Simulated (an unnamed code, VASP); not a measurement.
# One calculation of ZnCdTeSe (an interface model), two programs

Contents of INCAR:

```
PREC = Accurate ; ENCUT = 520
EDIFF = 1E-6 ; ISMEAR = 0
SIGMA = 0.02 ; LREAL = Auto
LASPH = True ; NELM = 100
ALGO = Fast ; ISIF = 2
LWAVE = False ; LCHARG = False
GGA = PE ; NBANDS = 86
```

Contents of KPOINTS:

```
regular mesh
0
Gamma
  4 3 1
```

The input POSCAR:

```
ZnCdTeSe
1.0
    4.3055731906      0.0000000000      0.0000000000
    0.0000000000      6.0890000000      0.0000000000
    0.0000000000      0.0000000000     17.1097586195
Cd Se Zn Te
4 4 4 4
Direct
    0.0000000000      0.0166065581      0.0001027713
    0.5000000000      0.5218152342      0.1225075551
    0.0000000000      0.0218152342      0.2524924449
    0.5000000000      0.5166065581      0.3748972287
    0.5000000000      0.2679266196     -0.0025534184
    0.0000000000      0.7705791262      0.1267702449
    0.5000000000      0.2705791262      0.2482297551
    0.0000000000      0.7679266196      0.3775534184
    0.0000000000     -0.0175958466      0.4979889884
    0.5000000000      0.4811304546      0.6272750052
    0.0000000000     -0.0188695454      0.7477249948
    0.5000000000      0.4824041534      0.8770110116
    0.5000000000      0.2297539821      0.5025851291
    0.0000000000      0.7297838718      0.6230710982
    0.5000000000      0.2297838718      0.7519289018
    0.0000000000      0.7297539821      0.8724148709
```

Input for the unnamed code:

```yaml
crystal:
  lattice:
    - [4.3055731906, 0.0, 0.0]
    - [0.0, 6.089, 0.0]
    - [0.0, 0.0, 17.1097586195]
  atoms:
    - { symbol: Cd, position: [0.0, 0.0166065581, 0.0001027713] }
    - { symbol: Se, position: [0.5, 0.2679266196, -0.0025534184] }
    - { symbol: Cd, position: [0.5, 0.5218152342, 0.1225075551] }
    - { symbol: Se, position: [0.0, 0.7705791262, 0.1267702449] }
    - { symbol: Cd, position: [0.0, 0.0218152342, 0.2524924449] }
    - { symbol: Se, position: [0.5, 0.2705791262, 0.2482297551] }
    - { symbol: Cd, position: [0.5, 0.5166065581, 0.3748972287] }
    - { symbol: Se, position: [0.0, 0.7679266196, 0.3775534184] }
    - { symbol: Zn, position: [0.0, -0.0175958466, 0.4979889884] }
    - { symbol: Te, position: [0.5, 0.2297539821, 0.5025851291] }
    - { symbol: Zn, position: [0.5, 0.4811304546, 0.6272750052] }
    - { symbol: Te, position: [0.0, 0.7297838718, 0.6230710982] }
    - { symbol: Zn, position: [0.0, -0.0188695454, 0.7477249948] }
    - { symbol: Te, position: [0.5, 0.2297838718, 0.7519289018] }
    - { symbol: Zn, position: [0.5, 0.4824041534, 0.8770110116] }
    - { symbol: Te, position: [0.0, 0.7297539821, 0.8724148709] }
scf:
  occupations: { method: gaussian, width: 0.02 }
  n_extra_bands: 6
output:
  eigenvalues: true
kpoints:
  mp_grid: { grid: [4, 3, 1] }
hamiltonian:
  xc: pbe
```

Alike in both runs: task single point; functional PBE; k mesh 4 × 3 × 1; occupations gaussian, width 0.02 eV; no spin polarisation.

|  | VASP | unnamed code |
| --- | --- | --- |
| version | VASP 6.6.1 | unnamed code |
| potentials or method | VASP PAW PBE potentials, release 64 (Cd, Se, Zn, Te) | scalar-relativistic, plane waves, PAW |
| plane-wave cutoff (eV) | 520 | 420 |
| valence electrons in the cell | 144 | 256 |

```tsv
	VASP	unnamed code	unnamed code less VASP
gap on the k mesh at the Fermi level (eV)	0.66	0.66	-0.002
least direct gap on the mesh (eV)	0.66	0.66	-0.002
```

With one functional, cell and mesh, what is left measures potentials, basis and numerics. The two sets of potentials don't hold the same shells in valence.

Caveats: spin-orbit coupling is left out, which moves the levels of the heavy elements. Expect the measured gap to be larger: semilocal functionals such as PBE lack the derivative discontinuity.

Cost of the runs:

|  | unnamed code | VASP |
| --- | --- | --- |
| wall time | 6.2 s | not given |
| run on | 8 threads | 1 core |
| processor | AMD EPYC 7R13 (Zen 3) | Intel Xeon 6975P-C (Granite Rapids) |
| launch command | `dft run input.yaml --threads 8 --pin off --max-ram 23552MiB --backend cpu --events-out ev --progress --plain --runs-dir out` | `mpirun -np 1 vasp_std > vasp.out` |

Each run was timed once on a host shared with other jobs, which can slow it. A time includes anything else that the run computed. The unnamed code was a development build. These times show the scale of the cost.
